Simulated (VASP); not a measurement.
Computed with PBE GGA, VASP's PBE PAW potentials (set 64) (plane waves; VASP 6.6.1).

VASP input:

### POSCAR
```
Ba
1
   -2.5182786175     2.5182786175     2.5182786175
    2.5182786175    -2.5182786175     2.5182786175
    2.5182786175     2.5182786175    -2.5182786175
Ba
1
Direct
  0.0000000000   0.0000000000   0.0000000000
```

KPOINTS:
```
k-points along high-symmetry lines
15
Line-mode
Reciprocal
  0.000000   0.000000   0.000000 ! GAMMA
  0.500000  -0.500000   0.500000 ! H

  0.500000  -0.500000   0.500000 ! H
  0.000000  -0.000000   0.500000 ! N

  0.000000  -0.000000   0.500000 ! N
  0.000000   0.000000   0.000000 ! GAMMA

  0.000000   0.000000   0.000000 ! GAMMA
  0.250000   0.250000   0.250000 ! P

  0.250000   0.250000   0.250000 ! P
  0.500000  -0.500000   0.500000 ! H

  0.250000   0.250000   0.250000 ! P
  0.000000  -0.000000   0.500000 ! N
```

**INCAR**
```
! general
SYSTEM =Ba
PREC   =Accurate
ENCUT  =520
LREAL  =.False.
LASPH  =.True.
ICHARG =11

! electronic loop
EDIFF  =1E-7
NELM   =100
ALGO   =Normal
LMAXMIX=4

! smearing
ISMEAR =0
SIGMA  =0.05

! functional
GGA    =PE

! output
LWAVE  =.False.
LCHARG =.False.
LORBIT =11
```

POTCAR, in this order: Ba_sv (PBE.64 set). Program: vasp_std. Read from the step before: CHGCAR.

The resulting files:

**OUTCAR**
```
 ion  position               nearest neighbor table
   1  0.000  0.000  0.000-
  LATTYP: Found a body centered cubic cell.
 ALAT       =     5.0365572350
 Subroutine PRICEL returns:
 Original cell was already a primitive cell.
 Subroutine GETGRP returns: Found 48 space group operations
The static configuration has the point symmetry O_h .
The dynamic configuration has the point symmetry O_h .
 Subroutine INISYM returns: Found 48 space group operations
   k-points           NKPTS =     90   k-points in BZ     NKDIM =     90   number of bands    NBANDS=      9
   number of dos      NEDOS =    301   number of ions     NIONS =      1
   total plane-waves  NPLWV =  32768
   dimension x,y,z NGX =    32 NGY =   32 NGZ =   32
   dimension x,y,z NGXF=    64 NGYF=   64 NGZF=   64
   ions per type =               1
   PREC   = accura    normal or accurate (medium, high low for compatibility)
   ISTART =      0    job   : 0-new  1-cont  2-samecut
   ICHARG =     11    charge: 1-file 2-atom 10-const
   ISPIN  =      1    spin polarized calculation?
   LNONCOLLINEAR =      F non collinear calculations
   LSORBIT =      F    spin-orbit coupling
   INIWAV =      1    electr: 0-lowe 1-rand  2-diag
   ENCUT  =  520.0 eV  38.22 Ry    6.18 a.u.   8.11  8.11  8.11*2*pi/ulx,y,z
   NELM   =    100;   NELMIN=  2; NELMDL= -5     # of ELM steps
   EDIFF  = 0.1E-06   stopping-criterion for ELM
   LREAL  =      F    real-space projection
   NLSPLINE    = F    spline interpolate recip. space projectors
   LMAXMIX     =    4 max onsite mixed and CHGCAR
   VOSKOWN=      0    Vosko Wilk Nusair interpolation
   EDIFFG = 0.1E-05   stopping-criterion for IOM
   NSW    =      0    number of steps for IOM
   NBLOCK =      1;   KBLOCK =      1    inner block; outer block
   IBRION =     -1    ionic relax: 0-MD 1-quasi-New 2-CG
   NFREE  =      0    steps in history (QN), initial steepest desc. (CG)
   ISIF   =      2    stress and relaxation
   ISYM   =      2    0-nonsym 1-usesym 2-fastsym
   TEIN   =    0.0    initial temperature
   TEBEG  =    0.0;   TEEND  =   0.0 temperature during run
   SMASS  =  -3.00    Nose mass-parameter (am)
   PSTRESS=    0.0 pullay stress
   NELECT =      10.0000    total number of electrons
   EFERMI =   0.00;   METHOD = LEGACY
   ISMEAR =     0;   SIGMA  =   0.05  broadening in eV -4-tet -1-fermi 0-gaus
   IALGO  =     38    algorithm
   LDIAG  =      T    sub-space diagonalisation (order eigenvalues)
   IMIX   =      4    mixing-type and parameters
     AMIX     =   0.40;   BMIX     =  1.00
     AMIX_MAG =   1.60;   BMIX_MAG =  1.00
     AMIN     =   0.10
   GGA     = PE    functional components
   VOSKOWN =     0    Vosko Wilk Nusair interpolation
   LHFCALC =     F    Hartree Fock is set to
   LHFONE  =     F    Hartree Fock one center treatment
   AEXX    =    0.0000 exact exchange contribution
   IVDW    =     0    specifies the selected vdW correction
   LEPSILON=     F    determine dielectric tensor
   LRPA    =     F    only Hartree local field effects (RPA)
  energy-cutoff  :      520.00
  volume of cell :       63.88
      direct lattice vectors                 reciprocal lattice vectors
    -2.518278618  2.518278618  2.518278618     0.000000000  0.198548324  0.198548324
     2.518278618 -2.518278618  2.518278618     0.198548324  0.000000000  0.198548324
     2.518278618  2.518278618 -2.518278618     0.198548324  0.198548324  0.000000000
 k-point     1 :   0.0000 0.0000 0.0000  plane waves:    1721
 k-point     2 :   0.0357-0.0357 0.0357  plane waves:    1733
 k-point     3 :   0.0714-0.0714 0.0714  plane waves:    1709
 k-point     4 :   0.1071-0.1071 0.1071  plane waves:    1717
 k-point     5 :   0.1429-0.1429 0.1429  plane waves:    1725
 k-point     6 :   0.1786-0.1786 0.1786  plane waves:    1725
 k-point     7 :   0.2143-0.2143 0.2143  plane waves:    1729
 k-point     8 :   0.2500-0.2500 0.2500  plane waves:    1725
 k-point     9 :   0.2857-0.2857 0.2857  plane waves:    1737
 k-point    10 :   0.3214-0.3214 0.3214  plane waves:    1730
 k-point    11 :   0.3571-0.3571 0.3571  plane waves:    1730
...
```

**OSZICAR**
```
       N       E                     dE             d eps       ncg     rms          rms(c)
DAV:   1     0.567590649985E+02    0.56759E+02   -0.42784E+03  1620   0.904E+02
DAV:   2     0.489802189319E-01   -0.56710E+02   -0.55902E+02  1920   0.150E+02
DAV:   3    -0.223050345820E+01   -0.22795E+01   -0.22684E+01  2153   0.354E+01
DAV:   4    -0.227768616177E+01   -0.47183E-01   -0.47149E-01  2518   0.425E+00
DAV:   5    -0.227820250905E+01   -0.51635E-03   -0.51629E-03  2283   0.274E-01
DAV:   6    -0.227820415638E+01   -0.16473E-05   -0.16473E-05  2485   0.148E-02
DAV:   7    -0.227820416743E+01   -0.11053E-07   -0.10933E-07  2266   0.796E-04
   1 F= -.22782042E+01 E0= -.22778931E+01  d E =-.622041E-03
```

OUTCAR:
```
 val. band max:        1.5988304062   @ k =   0.2857  -0.2857   0.5000

 cond. band min:       1.6916246942   @ k =   0.3214   0.0357   0.3214



 k-point     1 :       0.0000    0.0000    0.0000
  band No.  band energies     occupation
      1     -27.3083      2.00000
      2     -12.2652      2.00000
      3     -12.2652      2.00000
      4     -12.2652      2.00000
      5      -1.1435      2.00000
      6       3.4141      0.00000
      7       3.4141      0.00000
      8       3.4141      0.00000
      9       4.7990      0.00000

 k-point     2 :       0.0357   -0.0357    0.0357
  band No.  band energies     occupation
      1     -27.3073      2.00000
      2     -12.2734      2.00000
      3     -12.2688      2.00000
      4     -12.2688      2.00000
      5      -1.0959      2.00000
      6       3.3981      0.00000
      7       3.3981      0.00000
      8       3.4378      0.00000
      9       4.6936      0.00000

 k-point     3 :       0.0714   -0.0714    0.0714
  band No.  band energies     occupation
      1     -27.3043      2.00000
      2     -12.2969      2.00000
      3     -12.2796      2.00000
      4     -12.2796      2.00000
      5      -0.9559      2.00000
      6       3.3578      0.00000
      7       3.3578      0.00000
      8       3.5086      0.00000
      9       4.3892      0.00000

 k-point     4 :       0.1071   -0.1071    0.1071
  band No.  band energies     occupation
      1     -27.2996      2.00000
      2     -12.3325      2.00000
      3     -12.2971      2.00000
      4     -12.2971      2.00000
      5      -0.7310      2.00000
      6       3.3117      0.00000
      7       3.3117      0.00000
      8       3.6257      0.00000
      9       3.9943      0.00000

 k-point     5 :       0.1429   -0.1429    0.1429
  band No.  band energies     occupation
      1     -27.2934      2.00000
      2     -12.3756      2.00000
      3     -12.3206      2.00000
      4     -12.3206      2.00000
...
```

The density is held fixed in this step, so its total energy and stress have no physical meaning. Unless said otherwise, spin-orbit coupling is left out, though it shifts the bands of the heavy elements here.

This is Ba in the bcc structure, a metal. The "val. band max" and "cond. band min" in OUTCAR are only the levels next to this run's Fermi level at the sampled k-points. That Fermi level comes from filling the path's k-points alone, so the crystal's must be taken from the self-consistent run on a full mesh. As for the two levels, the space between them is no band gap: band 6 is filled at some k-points and empty at others. It was relaxed first.
